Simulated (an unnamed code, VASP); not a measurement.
**TaO2: VASP beside the unnamed code**

One calculation is typed for both programs; each brings its own data sets. How far apart do they land? Of the first pair: The structure shown is the start of the unnamed-code relaxation below; VASP solves that cell, so the two are compared at the walk's first step.

Program: the unnamed code. Level of theory: plane waves, with VASP 6.6.1 beside it; PBE. Results are calculated unless marked as measured.

## 1. The structure

The cell holds 3 atoms: 1 Ta and 2 O. Cell: a = 2.960 Å, b = 2.960 Å, c = 28.308 Å, α = 90.0°, β = 90.0°, γ = 120.0°. Vacuum lies along c. The height across the vacuum is the one that the program set for its solve, not the one typed.

## 2. The unnamed code: relaxation, PBE

The unnamed code runs on its default PAW (the set named soft_2) files.

The two programs are compared at the cell with which this relaxation starts, whose forces are those of its first step.

File input.yaml:

```yaml
crystal:
  lattice:
    - [2.96, 0.0, 0.0]
    - [-1.48, 2.56344, 0.0]
    - [0.0, 0.0, 20.0]
  atoms:
    - { symbol: Ta, position: [0.0, 0.0, 0.5] }
    - { symbol: O, position: [0.333333, 0.666667, 0.55635] }
    - { symbol: O, position: [0.666667, 0.333333, 0.44365] }
  periodic: [true, true, false]
kpoints:
  mp_grid: { grid: [9, 9, 1] }
hamiltonian:
  xc: pbe
scf:
  occupations: { method: gaussian, width: 0.1 }
output:
  forces: true
  stress: true
  eigenvalues: true
relax:
  adjacent_minimum: "off"
  f_tol: 0.05
  max_steps: 80
  cell: { stress_2d_tol: 0.02 }
```

On the command line:

```sh
$ dft run input.yaml --threads 8 --pin off --max-ram 14336MiB --backend cpu --events-out ev --progress --plain --runs-dir out
```

Numbers of over 12 decimals in the logs are rounded to 6 here.

Output:

```text
Warning: crystal.periodic: the lattice vector that does not repeat stood 0.000° off the slab's normal, 20.000 Å along it as the deck builds it. The run solves the slab on a vector along the normal, 28.308 Å long, with every atom where it was (on the deck's vector they left 17.75 Å outside them, and the widest stretch free of ions among them is 1.13 Å). A fractional position that the run reports is one of the run's ce [...]
Warning: the atoms were moved onto the symmetric positions of the space group found under crystal.symmetry.tolerance 1.0e-5 (fractional; no operation is sought that the atoms, as they stand in a round, miss by more than twice it, and no atom is moved by as much as it), and the run uses the moved positions. Before a round's move an operation carried an atom to 2.96e-6 Å from where it should land, the largest such dist [...]
The last accepted step is kept in <dir> (removed where the run ends without a failure and the disk answers)
[...]
basis re-selected at this cell: Δ(F+E_penalty+E_count) = -1.140e-2 eV, ΔP = +0.293 N/m vs the last step (what re-selecting the basis moved, of the pressure what is left beyond the Pulay correction that the steps carried, after the strain that the cell walked since its last selection, with what the two solves' SCF thresholds leave and, on support functions, any second-order correction that the steps lacked; it is no measure of the basis error at this ecutwfc). The dense FFT grid was sized anew with the basis: this SCF ran on 24×24×192 points, the steps before it on 20×20×192, so part of this shift can come from that change (see relax.cell in the input reference). [rest of the remark cut]
Crystal: 3 atoms, lattice volume = 226.642 Å³
Basis set: ecut = 420 eV, 4403 PW (Γ), exchange–correlation on 48×48×384 points (8 copies of the dense FFT grid, shifted against one another)
iter 1 solved again at ethr=1.57e-7 eV; its pass at ethr=3.10e-3 eV (dr2=3.92e-5 eV) is discarded
SCF iter   1: F=—  HF=-11069.093533 eV  |F-HF|=—  |Δ(HF+E_count)|=         —  Δρ=1.36e-4  dr2=3.54e-5  ethr=1.57e-7  ⟨swp⟩=5.3  Hψ=1780  notcnv=0
preconditioner: auto → LDOS  [insulator: Δε(μ)=0.219 eV  Ē_g=12.058 eV  σ=0.100 eV  W_gap=0.71  n_scr=16 (ndim 8)  ℏωp=10.2 eV  f_vac=0.814  D(μ)=2.07/eV (n_scr^D=10)  ε∞_Penn≈1.7  β→1.0]
SCF iter   2: F=—  HF=-11069.093534 eV  |F-HF|=—  |Δ(HF+E_count)|=   1.66e-6  Δρ=3.17e-5  dr2=2.26e-6  ethr=1.42e-7  ⟨swp⟩=2.8  Hψ=350  notcnv=0
SCF iter   3: F=—  HF=-11069.093538 eV  |F-HF|=—  |Δ(HF+E_count)|=   3.43e-6  Δρ=1.36e-5  dr2=3.22e-7  ethr=9.03e-9  ⟨swp⟩=3.2  Hψ=413  notcnv=0
SCF iter   4: F=-11069.093538 eV  HF=-11069.093538 eV  |F-HF|=1.44e-7  |Δ(HF+E_count)|=   4.00e-7  Δρ=5.55e-6  dr2=5.97e-8  ethr=5.60e-10  ⟨swp⟩=13.2  Hψ=1383  notcnv=0
SCF 6 converged in 4 iterations: F = -11069.093538 eV  dr2 = 5.97e-8
relax step   6: F+E_penalty+E_count = -11069.09353819 eV  Δ(F+E_penalty+E_count) = +2.343e-4 eV  max|allowed force component| = 3.120e-4 eV/Å  Δτ_max = 0.0022 Å  P = +0.025 N/m  Ω = 226.642 Å³  energy of the carried Pulay correction = -4.524e-4 eV  fix = [c, alpha, beta]  reactions: c +0.000 N/m  (4 SCF iters, dr2 threshold 1.40e-7 eV, accepted)
[...]
relax step   7: F+E_penalty+E_count = -11069.09349466 eV  Δ(F+E_penalty+E_count) = +4.353e-5 eV  max|allowed force component| = 1.524e-4 eV/Å  Δτ_max = 0.0002 Å  P = +0.000 N/m  Ω = 226.706 Å³  energy of the carried Pulay correction = -4.978e-4 eV  fix = [c, alpha, beta]  reactions: c +0.000 N/m  (6 SCF iters, dr2 threshold 1.02e-9 eV, accepted)
[...]
relax step   8: F+E_penalty+E_count = -11069.09396925 eV  Δ(F+E_penalty+E_count) = -4.746e-4 eV  max|allowed force component| = 5.723e-5 eV/Å  Δτ_max = 0.0000 Å  P = +0.005 N/m  Ω = 226.706 Å³  fix = [c, alpha, beta]  reactions: c +0.000 N/m  stress off target by 5.17e-3 N/m on what of the cell is left free  SCF on the basis re-selected at this cell (its energy is not comparable with the rows above)  (6 SCF iters)
basis re-selected at this cell: Δ(F+E_penalty+E_count) = -4.746e-4 eV, ΔP = +0.005 N/m vs the last step (what re-selecting the basis moved, of the pressure what is left beyond the Pulay correction that the steps carried, after the strain that the cell walked since its last selection, with what the two solves' SCF thresholds leave and, on support functions, any second-order correction that the steps lacked; it is no m [...]
SCF converged after 6 iterations
Free energy (F): -11069.093969 eV
Harris-Foulkes:  -11069.093969 eV  (|F-HF|=6.91e-11)
Internal energy: -11069.083589 eV  (E = F + TS)
E sigma→0 (E₀):  -11069.088779 eV
Entropy (-TS):   -0.010380 eV (-3.460 meV/atom)
Fermi energy:    -5.090302 eV
--- Per-component energies (eV) ---
  E_band       = -638.849639
  E_kinetic    = 714.746713
  E_local      = -43850.603280  (includes V_loc(G=0)·N_el)
  E_nonlocal   = 109.719493
  E_hartree    = 21481.273536
  E_xc         = -365.373624
  E_vxc        = -391.419480  (∫ρ·V_xc dr)
  E_paw        = -8712.350445  (= ΣΔE_a)
  E_vpaw       = -183.845207  (= ΣTr[D̂ρ^β])
  E_aug_tail   = 0.005098  (compensation charges beyond the density's cutoff)
  E_ewald      = 19553.498920
  E_smearing   = -0.010380  (= −TS)
  E_closure    = 0.000000  (closes the sum)
  Σ components = -11069.093969   (vs F -11069.093969, Δ=0.00e0)
--- Forces (eV/Å), atoms counted from 1 ---
  atom   1  Ta     0.00000000     0.00000000     0.00000000
  atom   2  O      0.00000000    -0.00000000    -0.00005723
  atom   3  O      0.00000000     0.00000000     0.00005723
  max |Σ_I F_I| component: 6.78e-21 eV/Å
--- 2D stress c σ (N/m, compression-positive) ---
        0.005173      -0.000000       0.000000
        0.000000       0.005173       0.000000
        0.000000       0.000000       0.000000
  P = ½ c Tr σ = 0.0052 N/m
--- Band table (eV; the first three rows and the last of 12) ---
  k-point 0: bands = ["-75.0380", "-41.5963", "-41.2933", "-41.2933", "-26.2389", "-24.4984", "-12.9678", "-12.3345", "-12.3345", "-9.6381", "-9.1478", "-9.1478", "-4.9433", "-4.9433", "-3.4590", "-2.3402", "-0.4658"]
  k-point 1: bands = ["-75.0320", "-41.5739", "-41.4005", "-41.3145", "-26.0479", "-24.6082", "-12.7562", "-12.4157", "-12.1875", "-9.8013", "-9.3853", "-9.3704", "-5.0208", "-4.6058", "-3.4228", "-1.8310", "-0.7659"]
  k-point 2: bands = ["-75.0167", "-41.6649", "-41.5144", "-41.3678", "-25.6043", "-24.8402", "-12.6494", "-12.0811", "-11.8745", "-10.9474", "-9.7415", "-9.1135", "-5.2694", "-3.8547", "-3.3034", "-1.2549", "-0.2776"]
  k-point 11: bands = ["-74.9796", "-41.8835", "-41.8835", "-41.3750", "-24.9498", "-24.9498", "-12.1981", "-12.1981", "-11.8877", "-10.5006", "-10.5006", "-9.8778", "-4.1475", "-3.6293", "-3.6293", "0.5999", "0.5999"]
--- Relaxed structure (6 steps of the walk, 6 accepted, 2 SCFs on fresh bases) ---
  F+E_penalty+E_count = -11069.09396925 eV   max|allowed force component| = 5.723e-5 eV/Å   (the final SCF, on the basis selected at the relaxed cell)
  cell:  # Å, volume = 226.7055 Å³
    - [3.040963, 0.0, 0.0]
    - [-1.520482, 2.633551, 0.0]
    - [0.0, 0.0, 28.308]
  atoms:
    - { symbol: Ta, position: [0, 0, 0.353257] }
    - { symbol: O, position: [0.333333, 0.666667, 0.392909] }
    - { symbol: O, position: [0.666667, 0.333333, 0.313605] }
```

Elapsed: 4.9 s, on 8 threads of Arm Neoverse V2, shared host.

## 3. VASP: single point, PBE, start cell, pair 1

The same cell, functional, mesh and smearing now go to VASP, with its own data sets.

Lines of VASP's logs that name or quote its potential files are left out.

File INCAR:

```
SYSTEM = TaO2
PREC = Accurate
ENCUT = 520
EDIFF = 1E-06
NELM = 120
ISMEAR = 0
SIGMA = 0.1
LREAL = .FALSE.
ALGO = Normal
GGA = PE
NBANDS = 17
LASPH = .TRUE.
LORBIT = 11
LWAVE = .FALSE.
LCHARG = .FALSE.
ISIF = 2
LDIPOL = .TRUE.
IDIPOL = 3
DIPOL = 0.5 0.5 0.353
LVHAR = .TRUE.
GGA_COMPAT = .FALSE.
NELMDL = -8
KPAR = 2
```

File POSCAR:

```
TaO2
1.0
    2.9600030000      0.0000000000      0.0000000000
   -1.4800010000      2.5634380000      0.0000000000
    0.0000000000      0.0000000000     28.3080000000
Ta O
1 2
Direct
    0.0000000000      0.0000000000      0.3532570298
    0.3333330907      0.6666664066      0.3930690971
    0.6666663764      0.3333332033      0.3134449626
```

File KPOINTS:

```
Automatic mesh
0
Gamma
9 9 1
0 0 0
```

PAW data sets: Ta_pv and O (PBE family, release 64).

On the command line:

```sh
$ mpirun -np 2 vasp_std
```

Output:

```text
[banner, memory and clock lines left out]
running    2 mpi-ranks, on    1 nodes
 distrk:  each k-point on    1 cores,    2 groups
 distr:  one band on    1 cores,    1 groups

 POSCAR found type information on POSCAR TaO
 POSCAR found :  2 types and       3 ions
 LDA part: xc-table for (Slater+PW92), standard interpolation
 POSCAR, INCAR and KPOINTS ok, starting setup
 FFT: planning ... GRIDC
 FFT: planning ... GRID_SOFT
 FFT: planning ... GRID
 WAVECAR not read
 entering main loop
       N       E                     dE             d eps       ncg     rms          rms(c)
DAV:   1     0.182435643044E+03    0.18244E+03   -0.11025E+04   504   0.101E+03
DAV:   2    -0.100021517614E+02   -0.19244E+03   -0.18707E+03   571   0.247E+02
DAV:   3    -0.329351704949E+02   -0.22933E+02   -0.22773E+02   559   0.905E+01
DAV:   4    -0.332615200526E+02   -0.32635E+00   -0.32512E+00   532   0.119E+01
DAV:   5    -0.332653561006E+02   -0.38360E-02   -0.38337E-02   590   0.125E+00
DAV:   6    -0.332654487973E+02   -0.92697E-04   -0.92670E-04   576   0.175E-01
DAV:   7    -0.332654517060E+02   -0.29087E-05   -0.29083E-05   592   0.290E-02
DAV:   8    -0.332654518089E+02   -0.10293E-06   -0.10317E-06   512   0.530E-03    0.298E+01
DAV:   9    -0.287923442623E+02    0.44731E+01   -0.29220E+01   514   0.413E+01    0.126E+01
DAV:  10    -0.286295365905E+02    0.16281E+00   -0.28523E+00   496   0.125E+01    0.813E+00
DAV:  11    -0.285453035451E+02    0.84233E-01   -0.41101E-01   582   0.563E+00    0.138E+00
DAV:  12    -0.285431491645E+02    0.21544E-02   -0.19166E-02   559   0.128E+00    0.237E-01
DAV:  13    -0.285427170304E+02    0.43213E-03   -0.19652E-03   629   0.406E-01    0.957E-02
DAV:  14    -0.285426705299E+02    0.46500E-04   -0.34193E-04   565   0.166E-01    0.387E-02
DAV:  15    -0.285426990041E+02   -0.28474E-04   -0.16442E-04   537   0.862E-02    0.182E-02
DAV:  16    -0.285428367826E+02   -0.13778E-03   -0.20231E-05   554   0.354E-02    0.236E-02
DAV:  17    -0.285429860677E+02   -0.14929E-03   -0.44624E-05   529   0.301E-02    0.351E-03
DAV:  18    -0.285430242600E+02   -0.38192E-04   -0.35487E-06   526   0.801E-03    0.200E-03
DAV:  19    -0.285430853976E+02   -0.61138E-04   -0.36589E-06   496   0.639E-03    0.143E-03
DAV:  20    -0.285431165266E+02   -0.31129E-04   -0.22442E-06   474   0.486E-03    0.771E-04
DAV:  21    -0.285431253775E+02   -0.88509E-05   -0.29772E-07   510   0.245E-03    0.426E-04
DAV:  22    -0.285431320533E+02   -0.66757E-05   -0.23942E-07   448   0.159E-03    0.121E-04
DAV:  23    -0.285431336112E+02   -0.15579E-05   -0.20653E-08   459   0.574E-04    0.181E-04
DAV:  24    -0.285431342031E+02   -0.59195E-06   -0.61333E-09   428   0.361E-04
   1 F= -.28543134E+02 E0= -.28538818E+02  d E =-.863308E-02
```

Hardware: 2 MPI ranks of Intel Xeon Platinum 8581C at 2.10GHz (Emerald Rapids), shared host.

OUTCAR, selected parts (step 3):

```text
ion  position               nearest neighbor table
   1  0.000  0.000  0.353-   3 2.05   2 2.05   2 2.05   3 2.05   3 2.05   2 2.05
   2  0.333  0.667  0.393-   1 2.05   1 2.05   1 2.05
   3  0.667  0.333  0.313-   1 2.05   1 2.05   1 2.05

  LATTYP: Found a hexagonal cell.
 ALAT       =     2.9600030000
 C/A-ratio  =     9.5635038208

 Subroutine GETGRP returns: Found 12 space group operations
 (whereof  6 operations were pure point group operations)

The static configuration has the point symmetry C_3v.
 The point group associated with its full space group is D_3d.

 Found     12 irreducible k-points:

   k-points           NKPTS =     12   k-points in BZ     NKDIM =     12   number of bands    NBANDS=     17

   dimension x,y,z NGX =    24 NGY =   24 NGZ =  216
   dimension x,y,z NGXF=    48 NGYF=   48 NGZF=  432

   ENCUT  =  520.0 eV  38.22 Ry    6.18 a.u.   5.50  5.50 52.63*2*pi/ulx,y,z

   NELECT =      23.0000    total number of electrons

 k-points in reciprocal lattice and weights: Automatic mesh
   0.00000000  0.00000000  0.00000000       0.012
   0.11111111 -0.00000000  0.00000000       0.074
   0.22222222 -0.00000000  0.00000000       0.074
   0.33333333 -0.00000000  0.00000000       0.074
   0.44444444 -0.00000000  0.00000000       0.074
   0.11111111  0.11111111  0.00000000       0.074
   0.22222222  0.11111111  0.00000000       0.148
   0.33333333  0.11111111  0.00000000       0.148
   0.44444444  0.11111111  0.00000000       0.074
   0.22222222  0.22222222  0.00000000       0.074
   0.33333333  0.22222222  0.00000000       0.148
   0.33333333  0.33333333  0.00000000       0.025

 dipolmoment           0.000000      0.000000      0.000002 electrons x Angstroem

 average (electrostatic) potential at core
       1 -48.0687       2 -80.6081       3 -80.6081

 E-fermi :  -3.4144

 k-point     1 :       0.0000    0.0000    0.0000
  band No.  band energies     occupation
    ...
      7     -10.8099      2.00000
      8     -10.8099      2.00000
      9      -8.1296      2.00000
     10      -7.4738      2.00000
     11      -7.4738      2.00000
     12      -3.1574      0.00028
     13      -3.1574      0.00028
     14      -1.6813      0.00000
     15      -0.3130      0.00000
     16       1.3318      0.00000
    ...

 k-point     2 :       0.1111   -0.0000    0.0000
  band No.  band energies     occupation
    ...
      7     -10.9281      2.00000
      8     -10.6502      2.00000
      9      -8.1892      2.00000
     10      -7.8213      2.00000
     11      -7.7150      2.00000
     12      -3.2741      0.04721
     13      -2.7866      0.00000
     14      -1.6603      0.00000
     15       0.2351      0.00000
     16       1.1673      0.00000
    ...

 k-point     3 :       0.2222   -0.0000    0.0000
  band No.  band energies     occupation
    ...
      8     -10.3234      2.00000
      9      -9.4711      2.00000
     10      -8.0991      2.00000
     11      -7.5018      2.00000
     12      -3.6036      1.99255
     13      -1.9550      0.00000
     14      -1.4816      0.00000
     15       0.7818      0.00000
     16       1.7796      0.00000
     17       2.7410      0.00000

  Total        4.2452845      4.2452851      1.9940275      0.0000008      0.0000000     -0.0000000
  in kB       31.6660010     31.6660061     14.8736502      0.0000062      0.0000000     -0.0000000
  external PRESSURE =      26.0685525 kB  Pullay stress =       0.0000000 kB

  energy-cutoff  :      520.00
  volume of cell :      214.79
      direct lattice vectors                 reciprocal lattice vectors
     2.960003000  0.000000000  0.000000000     0.337837495  0.195050487  0.000000000
    -1.480001000  2.563438000  0.000000000     0.000000000  0.390101106  0.000000000
     0.000000000  0.000000000 28.308000000     0.000000000  0.000000000  0.035325703

 POSITION                                       TOTAL-FORCE (eV/Angst)
 -----------------------------------------------------------------------------------
      0.00000      0.00000     10.00000        -0.000000      0.000000      0.000000
      0.00000      1.70896     11.12700        -0.000000      0.000000      0.907985
      1.48000      0.85448      8.87300         0.000000      0.000000     -0.907985
 -----------------------------------------------------------------------------------
    total drift:                                0.001166      0.001166      0.000011

  FREE ENERGIE OF THE ION-ELECTRON SYSTEM (eV)
  ---------------------------------------------------
  free  energy   TOTEN  =       -28.5431342031 eV

  energy  without entropy=      -28.5345011266  energy(sigma->0) =      -28.53881766

 vacuum level on the upper side and lower side of the slab         1.735         1.735

 total charge
# of ion       s       p       d       tot
------------------------------------------
    1        0.327   6.311   2.330   8.968
    2        1.577   3.482   0.000   5.059
    3        1.577   3.482   0.000   5.059
--------------------------------------------------
tot          3.480  13.274   2.330  19.085

[... 3 further parts left out ...]
```

The run ends at a pressure of 2.61 GPa, with forces up to 0.91 eV/Å.

## 4. Side by side

Known differences besides the potentials themselves: the unnamed code cuts the interaction across the vacuum, VASP repeats the sheet with a dipole correction (LDIPOL); the data sets hold 25 valence electrons in the unnamed code (on its default PAW (the set named soft_2) files) and 23 in VASP; the unnamed code takes its cutoff from its data sets, VASP runs at 520 eV. Total energies have different zeros and are not compared.

Forces (eV/Å; atoms numbered as in POSCAR):

| atom | unnamed code x, y, z | VASP x, y, z |
| --- | --- | --- |
| Ta1 | 0.000, 0.000, 0.000 | 0.000, 0.000, 0.000 |
| O2 | 0.000, 0.000, 0.829 | 0.000, 0.000, 0.908 |
| O3 | 0.000, 0.000, -0.829 | 0.000, 0.000, -0.908 |

The forces differ by 37 meV/Å r.m.s., which is 8.7 % of the r.m.s. force of 0.428 eV/Å (both taken over all components). Where the cell holds vacuum, a pressure given here is an average over it and none of the material.

## 5. Further runs

Further runs change the set-up of one program: the unnamed code's method, potentials or start, or VASP's data sets, cutoff or form of LDA. The table gives that difference for each run.

| run | r.m.s. force difference (meV/Å) |
| --- | --- |
| as above | 37 |
| VASP with the data sets Ta_sv_GW and O | 19 |

## 6. The unnamed code: relaxation, PBE

This run makes the geometry at which the two programs are then compared.

The structure compared here is the end of the unnamed-code relaxation.

This is the run of step 2 again, met here at its other cell.

## 7. VASP: single point, PBE, relaxed cell, pair 2

The same cell, functional, mesh and smearing now go to VASP, with its own data sets.

INCAR is that of step 3.

File POSCAR:

```
TaO2
1.0
    3.0409631738      0.0000000000      0.0000000000
   -1.5204815869      2.6335513605      0.0000000000
    0.0000000000      0.0000000000     28.3080000000
Ta O
1 2
Direct
    0.0000000000      0.0000000000      0.3532570298
    0.3333333333      0.6666666667      0.3929092837
    0.6666666667      0.3333333333      0.3136047759
```

KPOINTS is that of step 3.

On the command line:

```sh
$ mpirun -np 2 vasp_std
```

Output:

```text
[... set-up lines as in an earlier step ...]
 entering main loop
       N       E                     dE             d eps       ncg     rms          rms(c)
DAV:   1     0.166785053227E+03    0.16679E+03   -0.10726E+04   504   0.983E+02
DAV:   2    -0.115339828053E+02   -0.17832E+03   -0.17353E+03   552   0.243E+02
DAV:   3    -0.332283730353E+02   -0.21694E+02   -0.21326E+02   514   0.880E+01
DAV:   4    -0.335941123925E+02   -0.36574E+00   -0.36039E+00   622   0.125E+01
[...]
DAV:  22    -0.286595079703E+02   -0.38189E-05   -0.14755E-07   459   0.139E-03    0.211E-04
DAV:  23    -0.286595093879E+02   -0.14177E-05   -0.20096E-08   437   0.590E-04    0.709E-05
DAV:  24    -0.286595101207E+02   -0.73276E-06   -0.12025E-08   434   0.435E-04
   1 F= -.28659510E+02 E0= -.28654259E+02  d E =-.105018E-01
```

Parts of OUTCAR (step 7):

```text
  Total        0.2161430      0.2161430      0.0791127      0.0000000      0.0000000      0.0000000
  in kB        1.5275294      1.5275294      0.5591068      0.0000000      0.0000000      0.0000000
  external PRESSURE =       1.2047219 kB  Pullay stress =       0.0000000 kB

 POSITION                                       TOTAL-FORCE (eV/Angst)
 -----------------------------------------------------------------------------------
      0.00000      0.00000     10.00000        -0.000000      0.000000     -0.000000
     -0.00000      1.75570     11.12248        -0.000000      0.000000      0.058001
      1.52048      0.87785      8.87752         0.000000     -0.000000     -0.058001
 -----------------------------------------------------------------------------------
    total drift:                                0.000000      0.000000     -0.000047

  FREE ENERGIE OF THE ION-ELECTRON SYSTEM (eV)
  ---------------------------------------------------
  free  energy   TOTEN  =       -28.6595101207 eV

  energy  without entropy=      -28.6490083003  energy(sigma->0) =      -28.65425921

[... 1 part as in an earlier step ...]

[... 2 further parts left out ...]
[key lines of the parts left out:]
E-fermi :  -3.4625
```

The run ends at a pressure of 0.12 GPa, with forces up to 0.058 eV/Å.

(Continued in part 2 of 2.)

[Lines on the potential files, build, host, timing and source positions are cut from VASP's logs without a mark.]

[Logs are printed without paths, hosts, clocks, repeated set-up lines and the standing remarks that a program may print on its own settings, such as how far it seeks lower states.]

[Hosts, paths, dates, database ids (printed as entryN), source tags and the programs' standing remarks are cut or masked in the printed files.]

[VASP runs that did not converge can be left out without a line of their own.]
